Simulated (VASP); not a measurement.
Given:

```
CELL_PARAMETERS angstrom
      3.05475     0.00000     0.00000
     -1.52737     2.64549     0.00000
      0.00000     0.00000     4.65452
ATOMIC_POSITIONS crystal
  C  0.00000 0.00000 0.00000
  W  0.33333 0.66667 0.25414
  W  0.66667 0.33333 0.74586
```

These are r2SCAN meta-GGA, VASP's PBE PAW potentials (set 64) (plane waves; VASP) values and carry that method's errors. Run with 520 eV cut-off, 13×13×8 Γ-centred mesh, tetrahedra with Blöchl corrections, potentials C W_sv.

Unless said otherwise, spin-orbit coupling is left out, though it shifts the bands of the heavy elements here.

### Question
Predict the energy per atom (σ→0), band gap (over mesh and band path) with the smallest direct gap where there is one.

### Answer

```yaml
band gap (over mesh and band path): none (metal, semimetal or under 0.01 eV)
energy per atom (σ→0): -37.472 eV/atom
```

The structure was generated: W2C was put into the CdI2 type (P-3m1), which need not be its known phase. It was relaxed first, which changed the volume by -12 %.
